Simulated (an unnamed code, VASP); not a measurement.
# SnCl2: VASP beside the unnamed code, part 3 of 3

One calculation is typed for both programs; each brings its own data sets. How far apart do they land? The cell is generated by rule, not measured, and may not be a known phase. The cell is taken from a series of runs on this material, whose earlier steps may have relaxed, scaled, displaced or heated it; both programs get it as it stands.

VASP 6.6.1 and the unnamed code.

So far: The structure; VASP: zone-centre phonons, PBEsol.

The structure was built from a prototype and need not be the compound's stable phase.

**3. The unnamed code: zone-centre phonons, PBEsol**

Level of this step: the unnamed code beside VASP: Kohn-Sham DFT, plane waves, PBEsol (unnamed code).

The unnamed code runs on its default PAW (the set named soft_2) files.

The same cell, functional and mesh now go to the unnamed code, which takes its cutoff from its data sets.

The input, input.yaml:

```yaml
crystal:
  lattice:
    - [4.2044723436, 0.0, 0.0]
    - [-2.1022361718, 3.641179859, 0.0]
    - [0.0, 0.0, 6.1865969058]
  atoms:
    - { symbol: Sn, position: [0.0, 0.0, 0.0] }
    - { symbol: Cl, position: [0.3333333333, 0.6666666667, 0.2403134698] }
    - { symbol: Cl, position: [0.6666666667, 0.3333333333, 0.7596865302] }
kpoints:
  mp_grid: { grid: [9, 9, 4] }
hamiltonian:
  xc: pbesol
scf:
  occupations: { method: fixed }
output:
  eigenvalues: true
phonons:
  method: dfpt
  dielectric: true
  rigid_motions: translations
  raman: true
```

Command:

```bash
$ dft run input.yaml --threads 4 --pin off --max-ram 7168MiB --backend cpu --events-out ev --progress --plain --runs-dir out
```

Numbers of over 12 decimals in the logs are rounded to 6 here.

Log:

```text
Engine: dft, aarch64-unknown-linux-gnu
Pseudopotentials: kind: paw
Pseudopotential: Sn, paw, valence charge 14, recommended cutoff 420 eV (normal), Sn.paw
Pseudopotential: Cl, paw, valence charge 7, recommended cutoff 420 eV (normal), Cl.paw
Functional definition: PBEsol
  exchange = pbesol_x
  correlation = pbesol_c
Crystal: 3 atoms, lattice volume = 94.712 Å³
Basis set: ecut = 420 eV, 1839 PW (Γ), exchange–correlation on 60×60×90 points (8 copies of the dense FFT grid, shifted against one another)
Bands: 18, of which v1, the nominal top of the filled ones, is band 14 counted from 1 (13 counted from 0)
Symmetry: 12 space group operations
k-points: 95 of 324 (irreducible under 2 space group operations, time reversal used)
Non-local potential: Sn, projectors of the file, l = 0: 2, l = 1: 2, l = 2: 2, l = 3: 2
Non-local potential: Cl, projectors of the file, l = 0: 2, l = 1: 2, l = 2: 2
PAW form: soft (Blöchl's): semilocal exchange-correlation on the pseudo side does not see the compensation charge
PAW frozen core: Sn, regenerated for the run's functional, and the local potential with it (the file was generated under x = pbe(κ = 0.804, μ = 0.219515), c = pbe(β = 0.066725))
PAW frozen core: Cl, regenerated for the run's functional, and the local potential with it (the file was generated under x = pbe(κ = 0.804, μ = 0.219515), c = pbe(β = 0.066725))
PAW one-centre angular grid: Sn, 590 points (default); XC on 64 Gauss nodes
PAW one-centre angular grid: Cl, 110 points (default); XC on 64 Gauss nodes
Initial density: superposition of atomic densities (neutral atoms: chi_scale 0, normalization atom), corrected by the library's trained network
Initial wavefunctions: pseudopotential atomic-orbital guess
Functional: x = pbesol(κ = 0.804, μ = 0.123457), c = pbesol(β = 0.046)
SCF iter   1: F=—  HF=-8074.206528 eV  |F-HF|=—  |Δ(HF+E_count)|=         —  Δρ=3.63e-3  dr2=1.93e-2  ethr=1.77e-3  ⟨swp⟩=5.0  Hψ=7634  notcnv=0  defer=180
preconditioner: auto → Resta (q_TF=auto, 2.227 Å⁻¹)  ε∞=2.7  [insulator: Δε(μ)=1.967 eV  Ē_g=15.575 eV  n_scr=22 (ndim 8)  ℏωp=20.2 eV  f_vac=0.154  ε∞_Penn≈2.7]
SCF iter   2: F=—  HF=-8074.199986 eV  |F-HF|=—  |Δ(HF+E_count)|=   6.54e-3  Δρ=1.31e-3  dr2=1.25e-3  ethr=6.90e-5  ⟨swp⟩=2.7  Hψ=3367  notcnv=0  defer=187
SCF iter   3: F=—  HF=-8074.199798 eV  |F-HF|=—  |Δ(HF+E_count)|=   1.88e-4  Δρ=3.85e-4  dr2=1.11e-4  ethr=4.47e-6  ⟨swp⟩=2.0  Hψ=3233  notcnv=0  defer=187
SCF iter   4: F=—  HF=-8074.199837 eV  |F-HF|=—  |Δ(HF+E_count)|=   3.83e-5  Δρ=1.24e-4  dr2=1.23e-5  ethr=3.95e-7  ⟨swp⟩=2.0  Hψ=2298  notcnv=0  defer=118
SCF iter   5: F=—  HF=-8074.199855 eV  |F-HF|=—  |Δ(HF+E_count)|=   1.83e-5  Δρ=1.99e-5  dr2=5.23e-7  ethr=4.39e-8  ⟨swp⟩=2.0  Hψ=2376  notcnv=0  defer=52
SCF iter   6: F=—  HF=-8074.199858 eV  |F-HF|=—  |Δ(HF+E_count)|=   3.28e-6  Δρ=3.22e-6  dr2=2.25e-8  ethr=1.87e-9  ⟨swp⟩=2.0  Hψ=2498  notcnv=0
SCF iter   7: F=—  HF=-8074.199858 eV  |F-HF|=—  |Δ(HF+E_count)|=   1.05e-7  Δρ=1.17e-6  dr2=2.09e-9  ethr=8.04e-11  ⟨swp⟩=2.0  Hψ=2514  notcnv=0  defer=3
SCF iter   8: F=—  HF=-8074.199858 eV  |F-HF|=—  |Δ(HF+E_count)|=   6.08e-9  Δρ=3.10e-7  dr2=1.25e-10  ethr=7.46e-12  ⟨swp⟩=2.0  Hψ=2496  notcnv=0  defer=8
SCF iter   9: F=-8074.199858 eV  HF=-8074.199858 eV  |F-HF|=3.64e-12  |Δ(HF+E_count)|=  3.55e-10  Δρ=5.56e-8  dr2=3.51e-12  ethr=1.00e-12  ⟨swp⟩=9.9  Hψ=11669  notcnv=0
SCF 1 converged in 9 iterations: F = -8074.199858 eV  dr2 = 3.51e-12
  greatest PAW one-centre occupation: 0.993 electrons in one spin orbital (limit 2), on the Sn atom at site 0 (counted from 0), in its partial waves of l = 2
NSCF: frozen V_eff on 4 k-points
DFPT response loops at Γ: preconditioner auto → none (the input reference at scf.mixing.eps_inf says where Resta's filter doesn't serve); β = 0.50; Broyden in place of MSR1
── the response to a field inside a basis, on 10×10×6 k-points: an SCF that follows is theirs, and a resumed run solves both again ──
Bands: 15, of which v1, the nominal top of the filled ones, is band 14 counted from 1 (13 counted from 0)
k-points: 165 of 600 (irreducible under 4 space group operations)
Initial density: handed on by an earlier stage of this run
Initial wavefunctions: pseudopotential atomic-orbital guess (no wavefunctions were taken with the density)
Eigensolver: Dense (165 Hₖ)
SCF iter   1: F=—  HF=-8074.197036 eV  |F-HF|=—  |Δ(HF+E_count)|=         —  Δρ=9.61e-5  dr2=1.38e-6  ethr=1.00e-1
preconditioner: auto → Resta (q_TF=auto, 2.227 Å⁻¹)  ε∞=3.1  [insulator: Δε(μ)=2.140 eV  Ē_g=14.101 eV  n_scr=22 (ndim 8)  ℏωp=20.2 eV  f_vac=0.158  ε∞_Penn≈3.1]
SCF iter   2: F=—  HF=-8074.197037 eV  |F-HF|=—  |Δ(HF+E_count)|=   1.04e-6  Δρ=4.95e-5  dr2=4.01e-7  ethr=4.94e-9
SCF iter   3: F=—  HF=-8074.197038 eV  |F-HF|=—  |Δ(HF+E_count)|=   4.65e-7  Δρ=4.93e-6  dr2=9.71e-9  ethr=1.43e-9
SCF iter   4: F=—  HF=-8074.197038 eV  |F-HF|=—  |Δ(HF+E_count)|=   2.60e-9  Δρ=7.99e-7  dr2=7.05e-10  ethr=3.47e-11
SCF iter   5: F=-8074.197038 eV  HF=-8074.197038 eV  |F-HF|=5.09e-11  |Δ(HF+E_count)|=  3.08e-10  Δρ=2.37e-7  dr2=8.86e-11  ethr=2.52e-12
SCF 1 converged in 5 iterations: F = -8074.197038 eV  dr2 = 8.86e-11
DFPT response loops at Γ: mixed as the last ones told, above
DFPT response loops at Γ: mixed as the last ones told, above
SCF converged after 9 iterations
Free energy (F): -8074.199858 eV
Harris-Foulkes:  -8074.199858 eV  (|F-HF|=3.64e-12)
Internal energy: -8074.199858 eV  (E = F + TS)
E sigma→0 (E₀):  -8074.199858 eV
Fermi energy:    2.938800 eV
--- Per-component energies (eV) ---
  E_band       = -221.472175
  E_kinetic    = 504.993921
  E_local      = -2014.109130  (includes V_loc(G=0)·N_el)
  E_nonlocal   = 26.403465
  E_hartree    = 969.767924
  E_xc         = -591.512602
  E_vxc        = -339.282063  (∫ρ·V_xc dr)
  E_paw        = -5342.341454  (= ΣΔE_a)
  E_vpaw       = -339.014387  (= ΣTr[D̂ρ^β])
  E_aug_tail   = 0.000189  (compensation charges beyond the density's cutoff)
  E_ewald      = -1627.843876
  E_core_change = 0.441704  (= ΣΔE_core)
  E_smearing   = -0.000000  (= −TS)
  E_closure    = -0.000000  (closes the sum)
  Σ components = -8074.199858   (vs F -8074.199858, Δ=0.00e0)
--- Band table (eV; the first three rows and the last of 95) ---
  k-point 0: bands = [... 10 lower, 0.6624, 0.6624, 1.2461, 1.6853, 5.1573, 6.8961, 6.8961, 10.0749]
  k-point 1: bands = [... 10 lower, 0.7045, 0.7045, 0.8255, 2.1139, 5.0702, 6.8464, 6.8464, 10.4105]
  k-point 2: bands = [... 10 lower, 0.5758, 0.7305, 0.7305, 2.3756, 4.9755, 6.7983, 6.7983, 11.1796]
  k-point 94: bands = [... 10 lower, 0.0578, 0.8726, 0.9664, 2.7119, 6.5992, 6.9622, 7.5855, 10.2406]
--- Phonons (Γ-DFPT): 4 representative perturbations + reference, on 95 of 324 k-points (Σ response iterations 13) ---
  k mesh reduced under 2 symmetry operations, with k and −k counted as one. Each operation leaves every solved perturbation unchanged. A smaller set is not considered because the run solves the response to a homogeneous field
  ASR residual: 8.063e-5 → 0.000e0 eV/Å²; symmetrization residual: 1.353e-5 eV/Å²
  ASR residual per site (eV/Å²): 8.06e-5 2.54e-5 2.54e-5
  Γ frequencies (cm⁻¹): 0.00 0.00 0.00 57.17 57.17 147.38 147.38 172.42 182.27
  ε∞ (high-frequency dielectric tensor):
        4.700013    -0.000000    -0.000000
       -0.000000     4.700013    -0.000000
       -0.000000    -0.000000     2.975580
  ε⁰ (static dielectric tensor: ions relaxed, cell fixed):
       68.139105    -0.000000     0.000000
       -0.000000    68.139105    -0.000000
        0.000000    -0.000000     3.724133
  ε⁰ − ε∞ (ionic part):
       63.439091    -0.000000     0.000000
       -0.000000    63.439091    -0.000000
        0.000000    -0.000000     0.748552
  softest optical mode at Γ: 57.17 cm⁻¹; the repairs (sum rule, projections) moved no ω² at Γ by more than (1.06 cm⁻¹)²
  Born effective charges Z* (e; rows j = field, columns β = displacement):
    site 0:
         4.20909   -0.00000    0.00000
        -0.00000    4.20909    0.00000
         0.00000    0.00000    1.45766
    site 1:
        -2.10454    0.00000   -0.00000
         0.00000   -2.10454   -0.00000
        -0.00000   -0.00000   -0.72883
    site 2:
        -2.10454    0.00000   -0.00000
        -0.00000   -2.10454   -0.00000
        -0.00000   -0.00000   -0.72883
  Z* charge neutrality: 1.010e-3 e pre-enforcement
  solved inside a basis spanned on kpoints, on 10×10×6 k-points: ε∞ is read to err by 1.2e-2, Z* by 1.5e-2 e (field_mesh: kpoints solves on kpoints); Z* is corrected for what the basis lacks
  Raman tensors (in the event stream and the table raman_tensors.tsv): an entry may err by 4.3e-3 Å², one of the second-order susceptibility by 1.1e-19 pm/V (basis, points and sum rule); their sum over the sites missed zero by 1.776e-15 Å² ahead of its enforcement
  optical modes at Γ without the LO–TO term, one row a degenerate level:
      ω (cm⁻¹)  modes    IR ((D/Å)²/amu)  static Raman (Å⁴/amu)  depolarisation
         57.17      2            18.4160                 0.0000               —
        147.38      2             0.0000                17.2024           0.750
        172.42      1             0.0000                65.7524           0.132
        182.27      1             1.1043                 0.0000               —
  optical modes at Γ + LO–TO along q̂ = [1.0000, 0.0000, 0.0000]:
      ω (cm⁻¹)  modes    IR ((D/Å)²/amu)  static Raman (Å⁴/amu)  depolarisation
         57.17      1             9.2080                 0.0000               —
        147.38      2             0.0000                17.2024           0.750
        172.42      1             0.0000                65.7524           0.132
        182.27      1             1.1043                 0.0000               —
        217.69      1             9.2080                 0.0000               —
  optical modes at Γ + LO–TO along q̂ = [0.0000, 1.0000, 0.0000]:
      ω (cm⁻¹)  modes    IR ((D/Å)²/amu)  static Raman (Å⁴/amu)  depolarisation
         57.17      1             9.2080                 0.0000               —
        147.38      2             0.0000                17.2024           0.750
        172.42      1             0.0000                65.7524           0.132
        182.27      1             1.1043                 0.0000               —
        217.69      1             9.2080                 0.0000               —
  optical modes at Γ + LO–TO along q̂ = [0.0000, 0.0000, 1.0000]:
      ω (cm⁻¹)  modes    IR ((D/Å)²/amu)  static Raman (Å⁴/amu)  depolarisation
         57.17      2            18.4160                 0.0000               —
        147.38      2             0.0000                17.2024           0.750
        172.42      1             0.0000                65.7524           0.132
        203.91      1             1.1043                 0.0000               —
```

Run time: 4.9 min. Hardware: 4 threads of Arm Neoverse V2, shared host.

**4. Comparison**

Known differences besides the potentials themselves: fixed occupations in the unnamed code, narrow Gaussian smearing in VASP; VASP's response is taken on the typed mesh, the unnamed code refines its own for the field response alone; the cutoff is 420 eV in the unnamed code and 500 eV in VASP; the unnamed code makes its cores anew for this functional, VASP keeps those of its PBE data sets. Total energies have different zeros and are not compared.

The two programs side by side:

```
                                     quantity  unnamed  VASP  difference
                                        ε∞ xx    4.70   4.70     -0.08 %
                                        ε∞ yy    4.70   4.70     -0.08 %
                                        ε∞ zz    2.98   2.98     -0.10 %
Born charge of Sn1 (mean of the diagonal) (e)    3.29   3.29        0.00
Born charge of Cl2 (mean of the diagonal) (e)   -1.65  -1.65        0.00
                   optical mode 1 to 2 (cm⁻¹)    57.2   59.2     -3.40 %
                   optical mode 3 to 4 (cm⁻¹)   147.4  147.6     -0.16 %
                        optical mode 5 (cm⁻¹)   172.4  172.8     -0.22 %
                        optical mode 6 (cm⁻¹)   182.3  182.5     -0.13 %
```

Modes are paired by rising frequency, not by their patterns, so a pair may set unlike modes beside each other; they are those without the splitting of longitudinal modes.

**5. What came out**

```yaml
r_m_s_difference_of_the_optical_zone_centre_modes_each_program_s_sorted_by_frequency_zone_centre_phonons_pbesol: 1.2 cm⁻¹
difference_in_optical_mode_1_to_2_zone_centre_phonons_pbesol: -3.4 %
```

**Reading.** The r.m.s. difference of the optical zone-centre modes, each program's sorted by frequency is 1.2 cm⁻¹ (zone-centre phonons, PBEsol). Among the rows given in per cent, the largest difference of the zone-centre phonons, PBEsol pair is in optical mode 1 to 2, -3.4 %. How closely two codes agree says nothing of how well the functional describes the real material.

[Lines on the potential files, build, host, timing and source positions are cut from VASP's logs without a mark.]

[Logs are printed without paths, hosts, clocks, repeated set-up lines and the standing remarks that a program may print on its own settings, such as how far it seeks lower states.]

[Hosts, paths, dates, database ids (printed as entryN), source tags and the programs' standing remarks are cut or masked in the printed files.]

[VASP runs that did not converge can be left out without a line of their own.]
